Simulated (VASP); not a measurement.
# A slab model of 1T-CrO2 monolayer

Aim: model 1T-CrO2 monolayer by a slab and find how far its highest filled level lies below the vacuum.

Method: PBE with D3(BJ), spin-polarised from a ferromagnetic start (one magnetic atom a cell); plane waves and PAW (O, Cr), in VASP 6.6.1.

This is a report of a sequence of runs, with most program output left out.

### 1. The starting structure

The cell holds 3 atoms: 2 O and 1 Cr. Cell: a = 2.784 Å, b = 2.784 Å, c = 20.141 Å, α = 90.0°, β = 90.0°, γ = 120.0°. Vacuum lies along c.

As a file:

```
O Cr
1.0
     2.78375    0.00000    0.00000
    -1.39188    2.41080    0.00000
     0.00000    0.00000   20.14072
O Cr
2 1
Direct
  0.66667 0.33333 0.44686
  0.33333 0.66667 0.55314
  0.00000 0.00000 0.50000
```

### 2. Relaxing the slab

The sheet's cell relaxes in its plane with the atoms, while the vacuum is kept.

INCAR reads:

```
SYSTEM = CrO2
PREC = Normal
ENCUT = 520
EDIFF = 1E-05
NELM = 120
ISMEAR = -1
SIGMA = 0.05
LREAL = .FALSE.
ALGO = Fast
GGA = PE
IVDW = 12
NBANDS = 18
ISPIN = 2
MAGMOM = 0 0 3
LASPH = .TRUE.
LMAXMIX = 4
LORBIT = 11
LWAVE = .FALSE.
LCHARG = .FALSE.
KPAR = 2
IBRION = 2
NSW = 40
ISIF = 3
EDIFFG = -0.02
POTIM = 0.4
IDIPOL = 3
LDIPOL = .TRUE.
DIPOL = 0.5 0.5 0.5
LATTICE_CONSTRAINTS = .TRUE. .TRUE. .FALSE.
```

POSCAR reads:

```
CrO2
1.0
    2.7837530000      0.0000000000      0.0000000000
   -1.3918765000      2.4108008159      0.0000000000
    0.0000000000      0.0000000000     20.1407170870
O Cr
2 1
Direct
    0.6666666667      0.3333333333      0.4468559864
    0.3333333333      0.6666666667      0.5531440136
    0.0000000000      0.0000000000      0.5000000000
```

KPOINTS reads:

```
Automatic mesh
0
Gamma
12 12 1
0 0 0
```

PAW data sets: O and Cr (PBE family, release 64).

The run is started by

```sh
mpirun -np 2 vasp_std
```

Wall time 75 s (2 MPI ranks of Intel Xeon 6975P-C (Granite Rapids), shared host); peak memory 0.48 GiB.

The cell holds one magnetic atom, so no antiferromagnetic order fits into it. The data set Cr keeps the semicore shell frozen, which is cheaper and a little less accurate. The run keeps the 12 symmetry operations of its start, so it cannot find a distortion of lower symmetry.

The steps of the relaxation:

| step | energy less that of the first step (eV) | largest force (eV/Å) | pressure (GPa) | volume (Å³) |
| --- | --- | --- | --- | --- |
| 1 | 0.0000 | 1.1515 | 0.04 | 135.17 |
| 2 | -0.1150 | 0.7534 | -0.22 | 139.74 |
| 3 | -0.1724 | 0.2193 | -0.57 | 146.07 |
| 4 | -0.1703 | 0.2656 | 0.75 | 143.92 |
| 5 | -0.1756 | 0.0098 | -0.01 | 145.12 |

| cell as run | before | after | change |
| --- | --- | --- | --- |
| a (Å) | 2.784 | 2.884 | +3.6 % |
| b (Å) | 2.784 | 2.884 | +3.6 % |

The atoms that moved most (Å, along periodic axes as changes of fractional coordinates times the final cell, across vacuum about the mean position):

| atom | dx | dy | dz | length |
| --- | --- | --- | --- | --- |
| O1 | 0.000 | 0.000 | 0.111 | 0.111 |
| O2 | 0.000 | 0.000 | -0.111 | 0.111 |

The relaxed structure:

```cif
data_structure
_symmetry_space_group_name_H-M 'P 1'
_symmetry_Int_Tables_number 1
_cell_length_a 2.8844
_cell_length_b 2.8844
_cell_length_c 20.1407
_cell_angle_alpha 90.000
_cell_angle_beta 90.000
_cell_angle_gamma 120.000
_cell_volume 145.12
loop_
_atom_site_label
_atom_site_type_symbol
_atom_site_fract_x
_atom_site_fract_y
_atom_site_fract_z
_atom_site_occupancy
O1 O 0.66667 0.33333 0.45238 1
O2 O 0.33333 0.66667 0.54762 1
Cr3 Cr 0.00000 0.00000 0.50000 1
```

This step gave:

- electronic steps: 68
- electrons: 18
- free energy (TOTEN): -24.88 eV
- energy at zero smearing: -24.88 eV
- Fermi energy: -4.934 eV
- moment of the cell, from the last line of the log: 2 μB
- metallic: yes
- dipole moment: 0, 0, 0 e·Å

Spin moment in the PAW sphere by atom:

| atom | spin moment in the PAW sphere (μB) |
| --- | --- |
| O1 | -0.06 |
| O2 | -0.06 |
| Cr3 | 2.08 |

The run ended after 5 ionic steps, 0.176 eV below its first step, once forces and stress met EDIFFG = -0.02.

### 3. Vacuum level and density of states

A static run writes the electrostatic potential without exchange and correlation (LVHAR), which is flat in the vacuum and gives the level to count from. The dipole correction cancels the field that unlike faces would set up across the vacuum.

INCAR reads:

```
SYSTEM = CrO2
PREC = Normal
ENCUT = 520
EDIFF = 1E-06
NELM = 120
ISMEAR = -1
SIGMA = 0.05
LREAL = .FALSE.
ALGO = Fast
GGA = PE
IVDW = 12
NBANDS = 25
ISPIN = 2
MAGMOM = 0 0 3
LASPH = .TRUE.
LMAXMIX = 4
LORBIT = 11
LWAVE = .FALSE.
LCHARG = .TRUE.
IDIPOL = 3
LDIPOL = .TRUE.
DIPOL = 0.5 0.5 0.5
LVHAR = .TRUE.
LVACPOTAV = .TRUE.
LELF = .TRUE.
NEDOS = 1500
```

POSCAR reads:

```
CrO2
1.0
    2.8843978481      0.0000000000      0.0000000000
   -1.4421989241      2.4979618111      0.0000000000
    0.0000000000      0.0000000000     20.1407170870
O Cr
2 1
Direct
    0.6666666667      0.3333333333      0.4523770329
    0.3333333333      0.6666666667      0.5476229671
    0.0000000000      0.0000000000      0.5000000000
```

KPOINTS is that of step 2.

KPOINTS_OPT reads:

```
Line mode
14
Line-mode
Reciprocal
  0.00000000   0.00000000   0.00000000 GAMMA
  0.50000000   0.00000000   0.00000000 M

  0.50000000   0.00000000   0.00000000 M
  0.33333333   0.33333333   0.00000000 K

  0.33333333   0.33333333   0.00000000 K
  0.00000000   0.00000000   0.00000000 GAMMA
```

The run is started by

```sh
mpirun -np 2 vasp_std
```

It took 56 s on 2 MPI ranks; peak memory 0.48 GiB.

With spin, VASP writes an ELF for each channel.

This step gave:

* electronic steps: 28
* free energy (TOTEN): -24.89 eV
* Fermi energy: -4.939 eV
* DOS at the Fermi level: 1.693 states/eV/cell
* vacuum levels: 2.196, 2.196 eV
* work functions of the upper and lower face: 7.135, 7.135 eV

Spin up. Electronic bands along the path, in eV, zero at the Fermi level; # counts the bands kept:

| point | #5 | #6 | #7 | #8 | #9 | #10 | #11 | #12 |
| --- | --- | --- | --- | --- | --- | --- | --- | --- |
| Γ | -1.52 | -1.52 | -1.32 | -1.32 | 0.69 | 3.63 | 3.63 | 6.33 |
| 0.46 of the way | -2.86 | -1.45 | -0.52 | -0.24 | 0.51 | 2.65 | 3.40 | 7.76 |
| M | -2.86 | -2.17 | -0.76 | -0.60 | -0.06 | 2.98 | 3.47 | 11.12 |
| 0.46 of the way | -3.37 | -2.38 | -0.82 | -0.33 | 0.15 | 2.97 | 3.15 | 11.82 |
| K | -3.31 | -2.86 | -1.04 | 0.15 | 0.15 | 2.90 | 2.90 | 13.04 |
| 0.46 of the way | -3.60 | -1.53 | -0.55 | 0.15 | 0.17 | 2.77 | 3.01 | 8.83 |
| Γ | -1.52 | -1.52 | -1.32 | -1.32 | 0.69 | 3.63 | 3.63 | 6.33 |

Of the projections kept (O, Cr), the largest for each band there; the rest of the weight can lie on other orbitals:

| point | #5 | #6 | #7 | #8 | #9 | #10 | #11 | #12 |
| --- | --- | --- | --- | --- | --- | --- | --- | --- |
| Γ | O 0.93 | O 0.93 | Cr 0.99 | Cr 0.99 | Cr 0.76 | Cr 0.61 | Cr 0.61 | O 0.59 |
| M | O 0.81 | O 0.91 | Cr 0.89 | Cr 0.99 | Cr 0.83 | Cr 0.69 | Cr 0.63 | Cr 0.72 |
| K | O 0.60 | O 0.80 | Cr 0.98 | Cr 0.79 | Cr 0.79 | Cr 0.71 | Cr 0.71 | O 0.60 |
| Γ | O 0.93 | O 0.93 | Cr 0.99 | Cr 0.99 | Cr 0.76 | Cr 0.61 | Cr 0.61 | O 0.59 |

The density of states has structure finer than the step of the table below, so its rows give means over 0.5 eV, whole bins alone (the curve runs from -12.0 to 7.91 eV). Peaks (eV: height): total up -3.69: 2.35, -0.55: 3.29, 0.24: 2.38, 2.94: 3.21; total down -3.34: 2.56, 1.46: 2.71, 2.15: 3.71, 3.98: 3.53; O s up -5.08: 0.0297, -3.60: 0.0295, -0.55: 0.0186, 2.94: 0.0806; O s down -4.73: 0.0357, -3.34: 0.0296, 3.90: 0.0891, 7.73: 0.013; O p up -5.78: 0.907, -5.08: 0.893, -3.69: 1.15, -1.51: 0.895.

Means over bins of 0.087 eV. The density of states by energy, zero at the Fermi level; means over each step; 7 of 12 lines; values in states/eV/cell:

| energy (eV) | total up | total down | O s up | O s down | O p up | O p down | Cr s up |
| --- | --- | --- | --- | --- | --- | --- | --- |
| -7.5 | 0 | 0 | 0 | 0 | 0 | 0 | 0 |
| -7.0 | 0.0103 | 0 | 6.8e-5 | 0 | 0.00402 | 0 | 0.00143 |
| -6.5 | 0.407 | 0.0244 | 0.00385 | 1.9e-4 | 0.161 | 0.0112 | 0.0496 |
| -6.0 | 1.20 | 0.487 | 0.00940 | 0.00450 | 0.486 | 0.227 | 0.0561 |
| -5.5 | 1.65 | 1.43 | 0.0148 | 0.00981 | 0.697 | 0.685 | 0.0287 |
| -5.0 | 1.49 | 1.93 | 0.0226 | 0.0233 | 0.673 | 0.961 | 0.0422 |
| -4.5 | 1.04 | 1.43 | 0.0131 | 0.0209 | 0.533 | 0.758 | 0.0706 |
| -4.0 | 1.25 | 0.780 | 0.0118 | 0.00553 | 0.600 | 0.440 | 0.0317 |
| -3.5 | 1.61 | 1.79 | 0.0234 | 0.0173 | 0.802 | 1.02 | 0.0201 |
| -3.0 | 0.974 | 1.39 | 0.00381 | 0.0135 | 0.535 | 0.855 | 0.00920 |
| -2.5 | 0.640 | 0.829 | 0.00358 | 0.00426 | 0.376 | 0.555 | 0.00116 |
| -2.0 | 0.895 | 1.10 | 0.00525 | 0.00545 | 0.583 | 0.779 | 0.00328 |
| -1.5 | 0.816 | 0.804 | 0.00166 | 0.00136 | 0.574 | 0.603 | 0.00383 |
| -1.0 | 0.625 | 0.00433 | 0.00210 | 4.0e-7 | 0.0917 | 0.00322 | 0.00358 |
| -0.5 | 2.47 | 0 | 0.0117 | 0 | 0.348 | 0 | 0.0356 |
| 0.0 | 1.88 | 0 | 0.00326 | 0 | 0.418 | 0 | 0.0183 |
| 0.5 | 0.967 | 8.7e-5 | 0.00199 | 0 | 0.238 | 0 | 0.0102 |
| 1.0 | 0.0552 | 0.278 | 2.7e-4 | 8.7e-4 | 0.0132 | 0.0149 | 0.00184 |
| 1.5 | 0 | 1.98 | 0 | 0.00762 | 0 | 0.161 | 0 |
| 2.0 | 3.2e-4 | 2.62 | 4.0e-6 | 9.4e-4 | 5.7e-5 | 0.230 | 0 |
| 2.5 | 0.585 | 1.10 | 0.0199 | 9.4e-4 | 0.122 | 0.154 | 0 |
| 3.0 | 2.30 | 0.00917 | 0.0507 | 1.8e-5 | 0.598 | 0.00142 | 0 |
| 3.5 | 1.10 | 0.485 | 0.00311 | 0.0169 | 0.368 | 0.0761 | 0 |
| 4.0 | 0.00994 | 2.62 | 0 | 0.0580 | 0.00362 | 0.537 | 0 |
| 4.5 | 0 | 0.881 | 0 | 0.00239 | 0 | 0.246 | 0 |
| 5.0 | 0 | 0.00184 | 0 | 0 | 0 | 5.7e-4 | 0 |
| 5.5 | 0 | 0 | 0 | 0 | 0 | 0 | 0 |
| 6.0 | 0.00315 | 9.2e-4 | 2.4e-4 | 5.4e-5 | 0 | 0 | 1.5e-4 |
| 6.5 | 0.0999 | 0.0960 | 0.00645 | 0.00506 | 0.00146 | 0.00136 | 0.00419 |
| 7.0 | 0.288 | 0.285 | 0.00900 | 0.00755 | 0.00995 | 0.00919 | 0.00444 |
| 7.5 | 0.414 | 0.409 | 0.00819 | 0.00691 | 0.0126 | 0.0117 | 0.00364 |

Zero at the Fermi level. Planar average of the electrostatic potential against height:

height (Å), planar average of the electrostatic potential (eV) and a bar from the least value:
```
        0        7.1 ##############################
        1        7.1 ##############################
        2        7.1 ##############################
        3        7.1 ##############################
        4        7.1 ##############################
        5        7.1 ##############################
        6        7.1 ##############################
        7        7.1 ##############################
        8        6.7 #############################
        9       -5.9 ########
       10      -10.2 
       11       -7.7 ####
       12        6.4 #############################
       13        7.1 ##############################
       14        7.1 ##############################
       15        7.1 ##############################
       16        7.1 ##############################
       17        7.1 ##############################
       18        7.1 ##############################
       19        7.1 ##############################
       20        7.1 ##############################
```

Density of states in the PAW spheres, an atom over height of the layer and energy from the Fermi level.

Ten even steps from '0' (0.00 states/eV) to '9' (1.99 states/eV), each cell a mean:
```
040
161
090
050
000
303
313
212
212
434
444
232
333
343
464
353
242
010
000
000
000
000
```
Columns: height of the layer (Å) from 9.1 to 11 (not evenly spaced); rows upwards: energy from the Fermi level (eV) from -7.9 to 0.5.

Spin down. Electronic bands along the path, in eV, zero at the Fermi level; v1 is the highest filled band, c1 the lowest empty one:

| point | v4 | v3 | v2 | v1 | c1 | c2 | c3 | c4 |
| --- | --- | --- | --- | --- | --- | --- | --- | --- |
| Γ | -5.11 | -2.08 | -1.62 | -1.62 | 1.09 | 1.09 | 2.59 | 4.53 |
| 0.46 of the way | -4.66 | -3.53 | -2.45 | -1.50 | 1.43 | 1.86 | 2.43 | 3.69 |
| M | -4.35 | -3.30 | -2.88 | -2.24 | 1.25 | 1.96 | 2.14 | 4.02 |
| 0.46 of the way | -3.74 | -3.67 | -3.09 | -2.35 | 1.37 | 2.04 | 2.20 | 3.99 |
| K | -4.64 | -3.02 | -3.02 | -2.86 | 1.32 | 2.26 | 2.26 | 3.93 |
| 0.46 of the way | -4.34 | -3.60 | -3.18 | -1.57 | 1.74 | 1.98 | 2.22 | 3.78 |
| Γ | -5.11 | -2.08 | -1.62 | -1.62 | 1.09 | 1.09 | 2.59 | 4.53 |

Of the projections kept (O, Cr), the largest for each band there; the rest of the weight can lie on other orbitals:

| point | v4 | v3 | v2 | v1 | c1 | c2 | c3 | c4 |
| --- | --- | --- | --- | --- | --- | --- | --- | --- |
| Γ | O 0.50 | O 1.00 | O 0.93 | O 0.93 | Cr 1.00 | Cr 1.00 | Cr 0.84 | Cr 0.67 |
| M | O 0.54 | O 0.65 | O 0.82 | O 0.92 | Cr 0.91 | Cr 1.00 | Cr 0.91 | Cr 0.76 |
| K | O 0.71 | O 0.71 | O 0.71 | O 0.82 | Cr 0.99 | Cr 0.86 | Cr 0.86 | Cr 0.78 |
| Γ | O 0.50 | O 1.00 | O 0.93 | O 0.93 | Cr 1.00 | Cr 1.00 | Cr 0.84 | Cr 0.67 |

Spin density in the ca plane at fractional y = 0.000, with atoms of Cr within 0.2 Å of it.

Ten even steps from '0' (0.0 e/Å³) to '9' (1.8 e/Å³), each cell a mean:
```
00000000000000000000014873000000000000000000
00000000000000000000001321000000000000000000
00000000000000000000000000000000000000000000
00000000000000000000000000000000000000000000
00000000000000000000000000000000000000000000
00000000000000000000000110000000000000000000
00000000000000000000002552000000000000000000
00000000000000000000015994100000000000000000
```
Columns run along c (16.0 Å, from fractional 0.08 to 0.87 of the cell), rows up along a (2.9 Å). Atoms in or near the plane, at fractional coordinates: Cr at (0.50, 0.00).

ELF of down spins in the ca plane at fractional y = 0.000, with atoms of Cr within 0.2 Å of it. It is the smooth field of the valence electrons, not physical close to the nuclei.

Values, 5 rows by 16 columns, each cell a mean:
```
0.00 0.00 0.00 0.00 0.00 0.01 0.02 0.10 0.03 0.08 0.05 0.01 0.00 0.00 0.00 0.00
0.00 0.00 0.00 0.00 0.00 0.00 0.16 0.52 0.22 0.48 0.30 0.07 0.00 0.00 0.00 0.00
0.00 0.00 0.00 0.00 0.00 0.05 0.22 0.66 0.32 0.62 0.42 0.06 0.00 0.00 0.00 0.00
0.00 0.00 0.00 0.00 0.00 0.02 0.07 0.38 0.15 0.35 0.23 0.04 0.00 0.00 0.00 0.00
0.00 0.00 0.00 0.00 0.00 0.00 0.01 0.04 0.01 0.03 0.03 0.01 0.00 0.00 0.00 0.00
```
Columns run along c (16.0 Å, from fractional 0.08 to 0.87 of the cell), rows up along a (2.9 Å). Atoms in or near the plane, at fractional coordinates: Cr at (0.50, 0.00).

Electrostatic potential energy in the ca plane at fractional y = 0.000, with atoms of Cr within 0.2 Å of it. With pseudopotentials it is smooth inside the atoms' cores, unlike the true potential.

Values in eV, 5 rows by 16 columns, each cell a mean:
```
  2   2   2   2   2   2   2  -6 -27 -15   0   2   2   2   2   2
  2   2   2   2   2   2   2  -3 -12  -6   1   2   2   2   2   2
  2   2   2   2   2   2   2  -2  -6  -4   1   2   2   2   2   2
  2   2   2   2   2   2   2  -3 -18  -9   1   2   2   2   2   2
  2   2   2   2   2   2   2  -7 -27 -17   0   2   2   2   2   2
```
Columns run along c (16.0 Å, from fractional 0.08 to 0.87 of the cell; values clipped at the 3rd and 97th percentile), rows up along a (2.9 Å). Atoms in or near the plane, at fractional coordinates: Cr at (0.50, 0.00).

The map of layer states is cut here 0.5 eV above the Fermi level, so it leaves out the states above that.

The vacuum level lies 7.14 eV above the Fermi level at the upper face; both faces agree, as the slab has next to no dipole.

The program found no field-free point at its default tolerance, but its printed level agrees with the flat part of the planar average.

On this mesh the fine structure of the density of states is sampling noise, and high empty states may be cut by the number of bands.

### 4. The slab in a field, field -0.1

A field across the slab, with the atoms held, gives the electronic response: the dipole changes linearly with the field, and the energy has a linear term from the slab's own dipole and a quadratic one from its polarisability.

INCAR reads:

```
SYSTEM = CrO2
PREC = Normal
ENCUT = 520
EDIFF = 1E-06
NELM = 120
ISMEAR = -1
SIGMA = 0.05
LREAL = .FALSE.
ALGO = Fast
GGA = PE
IVDW = 12
NBANDS = 18
ISPIN = 2
MAGMOM = 0 0 3
LASPH = .TRUE.
LMAXMIX = 4
LORBIT = 11
LWAVE = .FALSE.
LCHARG = .FALSE.
KPAR = 2
IDIPOL = 3
LDIPOL = .TRUE.
DIPOL = 0.5 0.5 0.5
EFIELD = -0.1
LVHAR = .TRUE.
```

POSCAR is that of step 3.

KPOINTS is that of step 3.

The run is started by

```sh
mpirun -np 2 vasp_std
```

Elapsed: 33 s, on 2 MPI ranks; peak memory 0.48 GiB.

Numbers from this step:

- Fermi energy: -4.940 eV
- dipole moment: 0, 0, -0.01220 e·Å

Zero at the Fermi level. The planar average of the electrostatic potential by height:

| height (Å) | planar average of the electrostatic potential (eV) |
| --- | --- |
| 0.0 | 7.14 |
| 0.5 | 6.33 |
| 1.0 | 6.38 |
| 1.5 | 6.43 |
| 2.0 | 6.48 |
| 2.5 | 6.53 |
| 3.0 | 6.58 |
| 3.5 | 6.63 |
| 4.0 | 6.68 |
| 4.5 | 6.73 |
| 5.0 | 6.78 |
| 5.5 | 6.83 |
| 6.0 | 6.88 |
| 6.5 | 6.93 |
| 7.0 | 6.97 |
| 7.5 | 6.96 |
| 8.0 | 6.63 |
| 8.5 | 4.04 |
| 9.0 | -5.89 |
| 9.5 | -9.38 |
| 10.0 | -10.2 |
| 10.5 | -9.05 |
| 11.0 | -7.65 |
| 11.5 | 1.49 |
| 12.0 | 6.42 |
| 12.5 | 7.11 |
| 13.0 | 7.26 |
| 13.5 | 7.32 |
| 14.0 | 7.38 |
| 14.5 | 7.43 |
| 15.0 | 7.48 |
| 15.5 | 7.53 |
| 16.0 | 7.58 |
| 16.5 | 7.63 |
| 17.0 | 7.68 |
| 17.5 | 7.73 |
| 18.0 | 7.78 |
| 18.5 | 7.83 |
| 19.0 | 7.88 |
| 19.5 | 7.93 |
| 20.0 | 7.61 |

Force by atom:

| atom | x (eV/Å) | y (eV/Å) | z (eV/Å) | size |
| --- | --- | --- | --- | --- |
| O1 | 0.0000 | 0.0000 | -0.0201 | 0.0201 |
| O2 | 0.0000 | 0.0000 | -0.0390 | 0.0390 |
| Cr3 | 0.0000 | 0.0000 | 0.0590 | 0.0590 |

Energy at zero smearing: -24.88141 eV.

### 5. The slab in a field, field 0.1

INCAR: that of step 4 with these lines changed.

```diff
@@ -23,3 +23,3 @@
 DIPOL = 0.5 0.5 0.5
-EFIELD = -0.1
+EFIELD = 0.1
 LVHAR = .TRUE.
```

POSCAR is that of step 4.

KPOINTS is that of step 4.

The run is started by

```sh
mpirun -np 2 vasp_std
```

Elapsed: 36 s, on 2 MPI ranks; peak memory 0.48 GiB; 69 s of CPU time.

Numbers from this step:

* dipole moment: 0, 0, 0.01220 e·Å

Zero at the Fermi level. Planar average of the electrostatic potential against height:

| height (Å) | planar average of the electrostatic potential (eV) |
| --- | --- |
| 0.0 | 7.14 |
| 0.5 | 7.94 |
| 1.0 | 7.89 |
| 1.5 | 7.84 |
| 2.0 | 7.79 |
| 2.5 | 7.74 |
| 3.0 | 7.69 |
| 3.5 | 7.64 |
| 4.0 | 7.59 |
| 4.5 | 7.54 |
| 5.0 | 7.49 |
| 5.5 | 7.44 |
| 6.0 | 7.39 |
| 6.5 | 7.34 |
| 7.0 | 7.28 |
| 7.5 | 7.17 |
| 8.0 | 6.75 |
| 8.5 | 4.10 |
| 9.0 | -5.87 |
| 9.5 | -9.38 |
| 10.0 | -10.2 |
| 10.5 | -9.05 |
| 11.0 | -7.66 |
| 11.5 | 1.44 |
| 12.0 | 6.31 |
| 12.5 | 6.93 |
| 13.0 | 6.98 |
| 13.5 | 6.94 |
| 14.0 | 6.90 |
| 14.5 | 6.85 |
| 15.0 | 6.80 |
| 15.5 | 6.75 |
| 16.0 | 6.70 |
| 16.5 | 6.65 |
| 17.0 | 6.60 |
| 17.5 | 6.55 |
| 18.0 | 6.50 |
| 18.5 | 6.45 |
| 19.0 | 6.40 |
| 19.5 | 6.35 |
| 20.0 | 6.66 |

Force by atom:

| atom | x (eV/Å) | y (eV/Å) | z (eV/Å) | size |
| --- | --- | --- | --- | --- |
| O1 | 0.0000 | 0.0000 | 0.0390 | 0.0390 |
| O2 | 0.0000 | 0.0000 | 0.0201 | 0.0201 |
| Cr3 | 0.0000 | 0.0000 | -0.0590 | 0.0590 |

Energy at zero smearing: -24.88141 eV.

### 6. Derived quantities

This step: slab, PBE + D3(BJ); plane waves and PAW (VASP 6.6.1).

No new run; the numbers come from the runs before.

Numbers from this step:

| Item | Value |
| --- | --- |
| polarisability per area of the slab or monolayer | 0.2437 Å |

VASP counts both for electrons: a positive EFIELD is a field along -c, and a positive dipole, in electrons times A, points along -c. Field, by row:

| EFIELD (eV/Å) | dipole along z (e Å) | energy change (eV) |
| --- | --- | --- |
| -0.1 | -0.0122 | -6.10e-4 |
| 0 | 0 | 0 |
| 0.1 | 0.0122 | -6.10e-4 |

The polarisability is the slope of the dipole against the field, as a volume for each unit of area.

### 7. What came out

```
work function of the clean slab                  : 7.14 eV
polarisability per area of the slab or monolayer : 0.244 Å
```

What this shows: The work function is 7.14 eV at both faces. The atom that ends on top (O) moved inwards by 0.11 Å, counted from the mean of all atoms. The largest moment is 2.08 μB.

[Lines on the potential files, build, host, timing and source positions are cut from VASP's logs without a mark.]

[Logs are printed without paths, hosts, clocks, repeated set-up lines and the standing remarks that a program may print on its own settings, such as how far it seeks lower states.]

[Hosts, paths, dates, database ids (printed as entryN), source tags and the programs' standing remarks are cut or masked in the printed files.]

[Runs that stopped without an error message from VASP are left out.]

[In band tables of VASP the shares of atoms and orbitals are scaled to a sum of 1 inside the atoms' spheres.]
